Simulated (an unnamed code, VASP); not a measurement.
# Cross-check of BeRu between VASP and the unnamed code, part 2 of 2

One calculation is typed for both programs; each brings its own data sets. How far apart do they land? The cell is taken from a series of runs on this material, whose earlier steps may have relaxed, scaled, displaced or heated it; both programs get it as it stands.

VASP 6.6.1 and the unnamed code.

So far: Starting point; VASP: relaxation of cell and atoms, PBE.

### Step 3. The unnamed code: relaxation of cell and atoms, PBE

Level of this step: the unnamed code beside VASP: Kohn-Sham DFT, plane waves, PBE (unnamed code).

The unnamed code runs on its PAW soft_1 files.

The same cell, functional, mesh and smearing now go to the unnamed code, which takes its cutoff from its data sets.

input.yaml reads:

```yaml
crystal:
  lattice:
    - [2.377, 0.0, 0.0]
    - [0.0, 2.377, 0.0]
    - [0.0, 0.0, 7.028]
  atoms:
    - { symbol: Ru, position: [0.5, 0.0, 0.1296] }
    - { symbol: Ru, position: [0.0, 0.5, 0.8704] }
    - { symbol: Be, position: [0.5, 0.0, 0.6217] }
    - { symbol: Be, position: [0.0, 0.5, 0.3783] }
kpoints:
  mp_grid: { grid: [11, 11, 4] }
scf:
  occupations: { method: fermi_dirac, width: 0.05 }
hamiltonian:
  xc: pbe
  pseudopotentials: { kind: paw, paw: { folder: soft_1 } }
relax:
  f_tol: 0.015
  max_steps: 70
  cell: {}
output:
  forces: true
  stress: true
```

On the command line:

```bash
$ dft run input.yaml --threads 4 --pin off --max-ram 8192MiB --backend cpu --events-out ev --progress --plain --runs-dir out
```

Numbers of over 12 decimals in the logs are rounded to 6 here.

The program printed:

```text
Engine: dft, aarch64-unknown-linux-gnu
Pseudopotentials: kind: paw
Pseudopotential: Ru, paw, valence charge 16, recommended cutoff 420 eV (normal), soft_1/Ru.paw
Pseudopotential: Be, paw, valence charge 2, recommended cutoff 420 eV (normal), soft_1/Be.paw
Functional definition: PBE
  parameter kappa = 0.804
  parameter beta = 0.066725
  exchange = pbe_x(kappa = kappa, mu = beta*pi^2/3)
  correlation = pbe_c(beta = beta)
Crystal: 4 atoms, lattice volume = 39.709 Å³
Basis set: ecut = 420 eV, 755 PW (Γ), exchange–correlation on 32×32×96 points (8 copies of the dense FFT grid, shifted against one another)
Bands: 22, of which v1, the nominal top of the filled ones, is band 18 counted from 1 (17 counted from 0)
Symmetry: 16 space group operations
Space group: P4/nmm (ITA 129), of the structure as read, at distance tolerance 3.4e-5 Å
k-points: 63 of 484
Non-local potential: Ru, projectors of the file, l = 0: 3, l = 1: 2, l = 2: 2, l = 3: 1
Non-local potential: Be, projectors of the file, l = 0: 2, l = 1: 2, l = 2: 1
PAW form: soft (Blöchl's): semilocal exchange-correlation on the pseudo side does not see the compensation charge
PAW one-centre angular grid: Ru, 590 points (default); XC on 64 Gauss nodes
PAW one-centre angular grid: Be, 110 points (default); XC on 64 Gauss nodes
Initial density: superposition of atomic densities (chi_scale 0.1, normalization cell, long waves kept (reshape's long-wave potential 0.38 eV rms))
Initial wavefunctions: pseudopotential atomic-orbital guess
Functional: x = pbe(κ = 0.804, μ = 0.219515), c = pbe(β = 0.066725)
SCF iter   1: F=—  HF=-11944.304837 eV  |F-HF|=—  |Δ(HF+E_count)|=         —  Δρ=1.47e-1  dr2=2.81e1  ethr=3.10e-3  ⟨swp⟩=5.8  Hψ=6248  notcnv=0
preconditioner: auto → Kerker (q_TF=auto, 2.684 Å⁻¹)  [metal: Δε(μ)=0.006 eV  Ē_g=6.467 eV  σ=0.050 eV  W_gap=0.03  n_scr=10 (ndim 8)  ℏωp=26.4 eV  f_vac=0.000  D(μ)=2.20/eV (n_scr^D=18)]
SCF iter   2: F=—  HF=-11941.533964 eV  |F-HF|=—  |Δ(HF+E_count)|=    2.77e0  Δρ=6.61e-2  dr2=6.98e0  ethr=3.10e-3  ⟨swp⟩=2.0  Hψ=3023  notcnv=0
SCF iter   3: F=—  HF=-11940.769406 eV  |F-HF|=—  |Δ(HF+E_count)|=   7.65e-1  Δρ=1.16e-2  dr2=1.48e-1  ethr=3.10e-3  ⟨swp⟩=2.5  Hψ=2559  notcnv=0  defer=1
SCF iter   4: F=—  HF=-11940.748826 eV  |F-HF|=—  |Δ(HF+E_count)|=   2.06e-2  Δρ=1.77e-3  dr2=4.28e-3  ethr=4.12e-4  ⟨swp⟩=3.0  Hψ=2875  notcnv=0  defer=2
SCF iter   5: F=—  HF=-11940.748518 eV  |F-HF|=—  |Δ(HF+E_count)|=   3.08e-4  Δρ=6.27e-4  dr2=1.31e-4  ethr=1.19e-5  ⟨swp⟩=1.6  Hψ=1509  notcnv=0  defer=2
SCF iter   6: F=—  HF=-11940.748487 eV  |F-HF|=—  |Δ(HF+E_count)|=   3.13e-5  Δρ=1.07e-4  dr2=5.35e-6  ethr=3.64e-7  ⟨swp⟩=2.6  Hψ=2330  notcnv=0  defer=2
SCF iter   7: F=—  HF=-11940.748582 eV  |F-HF|=—  |Δ(HF+E_count)|=   9.44e-5  Δρ=2.13e-5  dr2=3.39e-7  ethr=1.49e-8  ⟨swp⟩=2.1  Hψ=2056  notcnv=0  defer=2
SCF iter   8: F=-11940.748581 eV  HF=-11940.748581 eV  |F-HF|=4.71e-9  |Δ(HF+E_count)|=   4.26e-8  Δρ=5.31e-6  dr2=8.60e-9  ethr=2.78e-10  ⟨swp⟩=4.0  Hψ=4530  notcnv=0
SCF 1 converged in 8 iterations: F = -11940.748581 eV  dr2 = 8.60e-9
  greatest PAW one-centre occupation: 1.000 electrons in one spin orbital (limit 2), on the Ru atom at site 1 (counted from 0), in its partial waves of l = 0
relax step   1: F+E_penalty+E_count = -11940.74858148 eV  Δ(F+E_penalty+E_count) = +0.000e0 eV  max|allowed force component| = 3.122e0 eV/Å  Δτ_max = 0.0000 Å  P = +65.727 GPa  Ω = 39.709 Å³  (8 SCF iters, dr2 threshold 1.00e-7 eV, accepted)
[...]
relax step  13: F+E_penalty+E_count = -11943.89040075 eV  Δ(F+E_penalty+E_count) = -3.805e-4 eV  max|allowed force component| = 2.137e-3 eV/Å  Δτ_max = 0.0000 Å  P = -0.018 GPa  Ω = 43.528 Å³  stress off target by 6.18e-2 GPa  SCF on the basis re-selected at this cell (its energy is not comparable with the rows above)  (9 SCF iters)
[...]
relax step  14: F+E_penalty+E_count = -11943.89041060 eV  Δ(F+E_penalty+E_count) = -9.842e-6 eV  max|allowed force component| = 8.763e-4 eV/Å  Δτ_max = 0.0002 Å  P = +0.014 GPa  Ω = 43.521 Å³  energy of the carried Pulay correction = +7.868e-6 eV  (6 SCF iters, dr2 threshold 9.54e-9 eV, accepted)
[...]
relax step  15: F+E_penalty+E_count = -11943.89040018 eV  Δ(F+E_penalty+E_count) = +1.041e-5 eV  max|allowed force component| = 8.737e-4 eV/Å  Δτ_max = 0.0000 Å  P = +0.014 GPa  Ω = 43.521 Å³  stress off target by 2.53e-2 GPa  SCF on the basis re-selected at this cell (its energy is not comparable with the rows above)  (10 SCF iters)
basis re-selected at this cell: Δ(F+E_penalty+E_count) = +1.041e-5 eV, ΔP = -0.000 GPa vs the last step (what re-selecting the basis moved, of the pressure what is left beyond the Pulay correction that the steps carried, after the strain that the cell walked since its last selection, with what the two solves' SCF thresholds leave and, on support functions, any second-order correction that the steps lacked; it is no m [...]
SCF converged after 10 iterations
Free energy (F): -11943.890400 eV
Harris-Foulkes:  -11943.890400 eV  (|F-HF|=3.64e-12)
Internal energy: -11943.875153 eV  (E = F + TS)
E sigma→0 (E₀):  -11943.882777 eV
Entropy (-TS):   -0.015247 eV (-3.812 meV/atom)
Fermi energy:    17.221123 eV
--- Per-component energies (eV) ---
  E_band       = -254.364777
  E_kinetic    = 962.129618
  E_local      = -4041.756254  (includes V_loc(G=0)·N_el)
  E_nonlocal   = 832.605552
  E_hartree    = 1519.956838
  E_xc         = -381.066126
  E_vxc        = -471.709156  (∫ρ·V_xc dr)
  E_paw        = -7121.080594  (= ΣΔE_a)
  E_vpaw       = -575.549493  (= ΣTr[D̂ρ^β])
  E_aug_tail   = 0.001279  (compensation charges beyond the density's cutoff)
  E_ewald      = -3714.665466
  E_smearing   = -0.015247  (= −TS)
  E_closure    = -0.000000  (closes the sum)
  Σ components = -11943.890400   (vs F -11943.890400, Δ=0.00e0)
--- Forces (eV/Å), atoms counted from 1 ---
  atom   1  Ru     0.00000000     0.00000000    -0.00087367
  atom   2  Ru     0.00000000     0.00000000     0.00087367
  atom   3  Be     0.00000000     0.00000000    -0.00038852
  atom   4  Be     0.00000000     0.00000000     0.00038852
  max |Σ_I F_I| component: 5.42e-20 eV/Å
--- Stress (GPa, compression-positive) ---
        0.008872       0.000000       0.000000
        0.000000       0.008872       0.000000
        0.000000       0.000000       0.025285
  P = ⅓ Tr σ = 0.0143 GPa (0.143 kbar)
--- Relaxed structure (12 steps of the walk, 11 accepted, 3 SCFs on fresh bases) ---
  F+E_penalty+E_count = -11943.89040018 eV   max|allowed force component| = 8.737e-4 eV/Å   (the final SCF, on the basis selected at the relaxed cell)
  cell:  # Å, volume = 43.5206 Å³
    - [2.776452, 0, 0.0]
    - [0, 2.776452, 0.0]
    - [0.0, 0.0, 5.645653]
  atoms:
    - { symbol: Ru, position: [0.500000, 0, 0.151629] }
    - { symbol: Ru, position: [0, 0.500000, 0.848371] }
    - { symbol: Be, position: [0.500000, 0, 0.593615] }
    - { symbol: Be, position: [0, 0.500000, 0.406385] }
```

It took 9.3 s on 4 threads of Arm Neoverse V2, shared host; peak memory 0.37 GiB.

In the SCF lines HF is the Harris–Foulkes energy and dr2 the Hartree energy of the density residual, in eV; the loop may stop once dr2 is under the threshold and the program's other checks hold. Hψ counts applications of the Hamiltonian.

### Step 4. Comparison

Known differences besides the potentials themselves: the data sets hold 36 valence electrons in the unnamed code (on its PAW soft_1 files) and 32 in VASP; the cutoff is 420 eV in the unnamed code and 600 eV in VASP; the unnamed code adds a Pulay correction to the stress that steers its cell, VASP none. Total energies have different zeros and are not compared.

Compared:

```
                                         quantity  unnamed  VASP  difference
                                      volume (Å³)   43.52  43.51     +0.02 %
edge a after relaxation, in the typed setting (Å)   2.776  2.775     +0.04 %
edge c after relaxation, in the typed setting (Å)   5.646  5.649     -0.05 %
```

### Step 5. Summary of results

```
difference in edge c after relaxation, in the typed setting (relaxation of cell and atoms, PBE) : -0.051 %
```

What this shows: The difference in edge c after relaxation, in the typed setting is -0.051 % (relaxation of cell and atoms, PBE), within the 1.2 % picked in this series as the mark of a large difference, as far as the stopping tolerances let one tell. The data sets hold unlike numbers of valence electrons (36 in the unnamed code and 32 in VASP), so part of the differences may come from the potentials. Such differences can come from data sets, numerical settings and the points named under the comparisons, not from the functional's error against experiment.

[Lines on the potential files, build, host, timing and source positions are cut from VASP's logs without a mark.]

[Logs are printed without paths, hosts, clocks, repeated set-up lines and the standing remarks that a program may print on its own settings, such as how far it seeks lower states.]

[Hosts, paths, dates, database ids (printed as entryN), source tags and the programs' standing remarks are cut or masked in the printed files.]

[VASP runs that did not converge can be left out without a line of their own.]
